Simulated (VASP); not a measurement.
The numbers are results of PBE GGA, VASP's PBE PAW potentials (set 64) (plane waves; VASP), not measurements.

VASP ran on this input.

INCAR:
```
SYSTEM = Sb
PREC = Accurate
ENCUT = 400
EDIFF = 1E-6
NELM = 100
ALGO = Normal
LREAL = .FALSE.
LASPH = .TRUE.
ISMEAR = 1
SIGMA = 0.1
GGA = PE
LMAXMIX = 4
LWAVE = .FALSE.
LCHARG = .FALSE.
ISIF = 2
```

File POSCAR:
```
Sb
4.4441030
  0.8771997409  -0.4801254606   0.0000000000
  0.8771997409   0.4801254606   0.0000000000
  0.6170723316   0.0000000000   0.8067884565
Sb
2
Direct
  0.2335000000   0.2335000000   0.2335000000
  0.7760240000   0.7760240000   0.7665000000
```

File KPOINTS:
```
K-points
0
gamma
 9 9 9
0 0 0
```

POTCAR, in this order: Sb (PBE.64 set). Program: vasp_std.

Output of the run:

File OUTCAR:
```
 ion  position               nearest neighbor table
   1  0.233  0.233  0.233-   2 2.84   2 2.87   2 2.87   2 3.38   2 3.38   2 3.39
   2  0.776  0.776  0.767-   1 2.84   1 2.87   1 2.87   1 3.38   1 3.38   1 3.39
  LATTYP: Found a base centered monoclinic cell.
 ALAT       =     7.5344199964
 B/A-ratio  =     0.5663944938
 C/A-ratio  =     0.5991120197
 COS(beta)  =    -0.5695506006
 Subroutine PRICEL returns:
 Original cell was already a primitive cell.
 Subroutine GETGRP returns: Found  4 space group operations
The static configuration has the point symmetry C_1h.
 The point group associated with its full space group is C_2h.
The dynamic configuration has the point symmetry C_1h.
 Subroutine INISYM returns: Found  4 space group operations
 Subroutine IBZKPT returns following result:
 Found    205 irreducible k-points:

 Following reciprocal coordinates:
            Coordinates               Weight
  0.000000  0.000000  0.000000      1.000000
  0.111111  0.000000 -0.000000      4.000000
  0.222222  0.000000  0.000000      4.000000
  0.333333  0.000000  0.000000      4.000000
  0.444444  0.000000  0.000000      4.000000
  0.111111  0.111111 -0.000000      2.000000
  0.222222  0.111111 -0.000000      4.000000
  0.333333  0.111111  0.000000      4.000000
  0.444444  0.111111  0.000000      4.000000
 -0.444444  0.111111  0.000000      4.000000
 -0.333333  0.111111  0.000000      4.000000
 -0.222222  0.111111  0.000000      4.000000
 -0.111111  0.111111  0.000000      2.000000
  0.222222  0.222222  0.000000      2.000000
  0.333333  0.222222 -0.000000      4.000000
  0.444444  0.222222 -0.000000      4.000000
 -0.444444  0.222222  0.000000      4.000000
 -0.333333  0.222222  0.000000      4.000000
 -0.222222  0.222222  0.000000      2.000000
  0.333333  0.333333 -0.000000      2.000000
  0.444444  0.333333  0.000000      4.000000
 -0.444444  0.333333  0.000000      4.000000
 -0.333333  0.333333  0.000000      2.000000
  0.444444  0.444444  0.000000      2.000000
 -0.444444  0.444444  0.000000      2.000000
  0.000000  0.000000  0.111111      2.000000
  0.111111  0.000000  0.111111      4.000000
  0.222222  0.000000  0.111111      4.000000
  0.333333  0.000000  0.111111      4.000000
  0.444444  0.000000  0.111111      4.000000
 -0.444444  0.000000  0.111111      4.000000
 -0.333333 -0.000000  0.111111      4.000000
 -0.222222  0.000000  0.111111      4.000000
 -0.111111 -0.000000  0.111111      4.000000
  0.111111  0.111111  0.111111      2.000000
  0.222222  0.111111  0.111111      4.000000
  0.333333  0.111111  0.111111      4.000000
  0.444444  0.111111  0.111111      4.000000
 -0.444444  0.111111  0.111111      4.000000
 -0.333333  0.111111  0.111111      4.000000
   k-points           NKPTS =    205   k-points in BZ     NKDIM =    205   number of bands    NBANDS=      9
   number of dos      NEDOS =    301   number of ions     NIONS =      2
   total plane-waves  NPLWV =  27000
   dimension x,y,z NGX =    30 NGY =   30 NGZ =   30
   dimension x,y,z NGXF=    60 NGYF=   60 NGZF=   60
   ions per type =               2
   PREC   = accura    normal or accurate (medium, high low for compatibility)
   ISTART =      0    job   : 0-new  1-cont  2-samecut
   ICHARG =      2    charge: 1-file 2-atom 10-const
   ISPIN  =      1    spin polarized calculation?
   LNONCOLLINEAR =      F non collinear calculations
   LSORBIT =      F    spin-orbit coupling
   INIWAV =      1    electr: 0-lowe 1-rand  2-diag
   ENCUT  =  400.0 eV  29.40 Ry    5.42 a.u.   7.25  7.25  7.36*2*pi/ulx,y,z
   NELM   =    100;   NELMIN=  2; NELMDL= -5     # of ELM steps
...
```

### OSZICAR
```
       N       E                     dE             d eps       ncg     rms          rms(c)
DAV:   1     0.324850348153E+02    0.32485E+02   -0.32343E+03  3690   0.709E+02
DAV:   2    -0.682347976577E+01   -0.39309E+02   -0.38351E+02  5185   0.115E+02
DAV:   3    -0.819680777374E+01   -0.13733E+01   -0.13570E+01  4508   0.262E+01
DAV:   4    -0.820947975861E+01   -0.12672E-01   -0.12639E-01  4626   0.274E+00
DAV:   5    -0.820957349994E+01   -0.93741E-04   -0.93739E-04  4302   0.235E-01    0.320E+00
DAV:   6    -0.820418797942E+01    0.53855E-02   -0.47104E-03  4209   0.511E-01    0.195E+00
DAV:   7    -0.820187969760E+01    0.23083E-02   -0.10427E-02  4035   0.777E-01    0.683E-02
DAV:   8    -0.820195898051E+01   -0.79283E-04   -0.52767E-04  3910   0.172E-01    0.292E-02
DAV:   9    -0.820199116752E+01   -0.32187E-04   -0.59451E-05  4193   0.575E-02    0.110E-02
DAV:  10    -0.820199320558E+01   -0.20381E-05   -0.82745E-06  4136   0.190E-02    0.240E-03
DAV:  11    -0.820199309323E+01    0.11234E-06   -0.92184E-07  2420   0.756E-03
   1 F= -.82019931E+01 E0= -.82019686E+01  d E =-.734399E-04
```

File OUTCAR:
```
------------------------ aborting loop because EDIFF is reached ----------------------------------------
  FORCE on cell =-STRESS in cart. coord.  units (eV):
  Direction    XX          YY          ZZ          XY          YZ          ZX
  --------------------------------------------------------------------------------------
  Total        1.8447983      1.7239172      1.5694937      0.0000000      0.0000000     -0.2337551
  in kB       49.5523466     46.3054090     42.1575062      0.0000000      0.0000000     -6.2787980
  external PRESSURE =      46.0050873 kB  Pullay stress =       0.0000000 kB
  volume of cell :       59.65
      direct lattice vectors                 reciprocal lattice vectors
     3.898366000 -2.133727000  0.000000000     0.128258865 -0.234331758 -0.098098822
     3.898366000  2.133727000  0.000000000     0.128258865  0.234331758 -0.098098822
     2.742333000  0.000000000  3.585451000     0.000000000  0.000000000  0.278904941
 POSITION                                       TOTAL-FORCE (eV/Angst)
 -----------------------------------------------------------------------------------
      2.46087      0.00000      0.83720         0.729329      0.000000      0.097184
      8.15245      0.00000      2.74825        -0.729329      0.000000     -0.097184
 -----------------------------------------------------------------------------------
    total drift:                                0.000000      0.000000     -0.000000
  FREE ENERGIE OF THE ION-ELECTRON SYSTEM (eV)
  ---------------------------------------------------
  free  energy   TOTEN  =        -8.2019930932 eV

  energy  without entropy=       -8.2019196534  energy(sigma->0) =       -8.20196861
```
(Selected blocks of OUTCAR.)

The compound is Sb in the a7 structure. The cell was not relaxed at this level.
